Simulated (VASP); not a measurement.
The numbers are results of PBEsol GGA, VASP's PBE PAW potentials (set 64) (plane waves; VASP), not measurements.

The input files of a VASP run:

File POSCAR:
```
InN
1
    0.0000000000     2.4900000000     2.4900000000
    2.4900000000     0.0000000000     2.4900000000
    2.4900000000     2.4900000000     0.0000000000
In N
1 1
Direct
  0.0000000000   0.0000000000   0.0000000000
  0.2500000000   0.2500000000   0.2500000000
```

**INCAR**
```
ALGO=Normal
EDIFF=1E-6
EDIFFG=-0.01
ENCUT=520
GGA=PS
IBRION=2
ISIF=3
ISMEAR=0
LASPH=T
LCHARG=F
LMAXMIX=4
LREAL=F
LWAVE=F
NELM=100
NSW=60
PREC=Accurate
SIGMA=0.05
SYSTEM=InN
```

### KPOINTS
```
Automatic
0
G
8 8 8
```

POTCAR, in this order: In_d N (PBE.64 set). Program: vasp_std.

Unless said otherwise, spin-orbit coupling is left out, though it shifts the bands of the heavy elements here.

Task: Predict the energy per atom (σ→0), volume per atom, band gap (on the k-mesh).

Result: 
```yaml
energy per atom (σ→0): -5.778 eV/atom
band gap (on the k-mesh): none (metal, semimetal or under 0.01 eV)
volume_per_atom: 15.52 Å³/atom
```

File OSZICAR:
```
...
       N       E                     dE             d eps       ncg     rms          rms(c)
DAV:   1    -0.115600742131E+02   -0.39338E-02   -0.90244E-02   914   0.788E+00    0.454E-01
DAV:   2    -0.115569201589E+02    0.31541E-02   -0.65700E-03   904   0.227E+00    0.134E-01
DAV:   3    -0.115564503683E+02    0.46979E-03   -0.12112E-03   964   0.126E+00    0.539E-02
DAV:   4    -0.115564384033E+02    0.11965E-04   -0.13698E-04  1126   0.170E-01    0.622E-02
DAV:   5    -0.115564366659E+02    0.17374E-05   -0.64751E-06  1082   0.274E-02    0.304E-02
DAV:   6    -0.115564371793E+02   -0.51339E-06   -0.19773E-06   815   0.490E-02
   3 F= -.11556437E+02 E0= -.11556362E+02  d E =-.389534E-03
```

The compound is InN in the zinc blende structure, a metastable form; wurtzite is the usual one. This run relaxes it. Symmetry was kept, so distortions that lower it aren't found.
